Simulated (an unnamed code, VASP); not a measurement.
# LaFeAsO: VASP beside the unnamed code

Contents of POSCAR:

```
LaFeAsO
1.0
    5.5282340000      0.7025620000     -0.1363670000
   -0.1789020000      4.8144660000     -0.2832260000
   -0.1045630000      0.6794780000      5.4635550000
La Fe As O
2 2 2 2
Direct
    0.2549310000      0.6700680000      0.7594460000
    0.6166670000      0.1377580000      0.5543310000
    0.7656980000      0.6647810000      0.9098630000
    0.0820880000      0.5381810000      0.2615630000
    0.7618630000      0.1448040000      0.0608200000
    0.5970920000      0.6555060000      0.2966530000
    0.4020980000      0.2948870000      0.1165530000
    0.9637950000      0.3000770000      0.7917590000
```

Contents of INCAR.step1:

```
PREC = Accurate ; ENCUT = 520
ISMEAR = -1 ; SIGMA = 0.05
LREAL = False ; LASPH = True
NELM = 100 ; NBANDS = 40
GGA = PE ; ALGO = Normal
EDIFF = 1E-4 ; LWAVE = True
LCHARG = False
```

INCAR.step2

```
PREC = Accurate ; ENCUT = 520
EDIFF = 1E-6 ; ISMEAR = -1
SIGMA = 0.05 ; LREAL = False
LASPH = True ; NELM = 100
ALGO = Normal ; ISIF = 2
LWAVE = False ; LCHARG = False
METAGGA = R2SCAN ; LMIXTAU = True
NBANDS = 40 ; ISTART = 1
```

Contents of KPOINTS:

```
Automatic mesh
0
Gamma
  3 4 3
```

Input for the unnamed code:

```yaml
crystal:
  lattice:
    - [5.528234, 0.702562, -0.136367]
    - [-0.178902, 4.814466, -0.283226]
    - [-0.104563, 0.679478, 5.463555]
  atoms:
    - { symbol: La, position: [0.254931, 0.670068, 0.759446] }
    - { symbol: La, position: [0.616667, 0.137758, 0.554331] }
    - { symbol: Fe, position: [0.765698, 0.664781, 0.909863] }
    - { symbol: Fe, position: [0.082088, 0.538181, 0.261563] }
    - { symbol: As, position: [0.761863, 0.144804, 0.06082] }
    - { symbol: As, position: [0.597092, 0.655506, 0.296653] }
    - { symbol: O, position: [0.402098, 0.294887, 0.116553] }
    - { symbol: O, position: [0.963795, 0.300077, 0.791759] }
hamiltonian:
  xc: r2scan
  pseudopotentials: { kind: paw }
basis:
  ecutwfc: 500
kpoints:
  mp_grid: { grid: [3, 4, 3] }
scf:
  occupations: { method: fermi_dirac, width: 0.05 }
  lower_state_search: "off"
output:
  forces: true
  stress: true
  write_density: true
  write_potential: true
  elf: true
  volumetric_format: npy
```

Alike in both runs: task single point; functional r2SCAN; k mesh 3 × 4 × 3; occupations fermi-dirac, width 0.05 eV; no spin polarisation.

```csv
,VASP,unnamed code
version,VASP 6.6.1,unnamed code
potentials or method,"VASP PAW PBE potentials, release 64 (La, Fe, As, O)","PAW, plane waves, scalar-relativistic"
plane-wave cutoff (eV),520,500
valence electrons in the cell,60,96
```

```tsv
	VASP	unnamed code	unnamed code less VASP
rms of the force components (eV/Å)	0.776	0.774	-0.0013
```

Atom by atom the forces differ by 0.023 eV/Å (rms over components). The two sets of potentials don't hold the same shells in valence.

Caveats: the k mesh is coarse (spacing up to 0.38 Å⁻¹), so the values aren't converged; the PAW data sets were made with another functional, which shifts forces and pressure a little (VASP); the run has no spin polarisation; semilocal functionals often make such compounds metallic where correlation or magnetic order opens a gap, which also shifts bond lengths. The runs have no spin-orbit coupling, so splittings on La are missing. Spin polarisation is off, so any magnetic state and its effect on volume and gap are missing.

Run times:

|  | VASP | unnamed code |
| --- | --- | --- |
| wall time | not given | 47 s |
| run on | 1 core | 2 threads |
| processor | Intel Xeon Platinum 8559C (Emerald Rapids) | Intel Xeon Platinum 8259CL (Skylake/Cascade Lake) |
| launch command | `mpirun -np 1 vasp_std > vasp.out` | `dft run input.yaml --threads 2 --pin off --max-ram 5120MiB --backend cpu --events-out ev --progress --plain --runs-dir out` |

Each run was timed once on a host shared with other jobs, which can slow it. A time includes anything else that the run computed. The unnamed code was a development build.
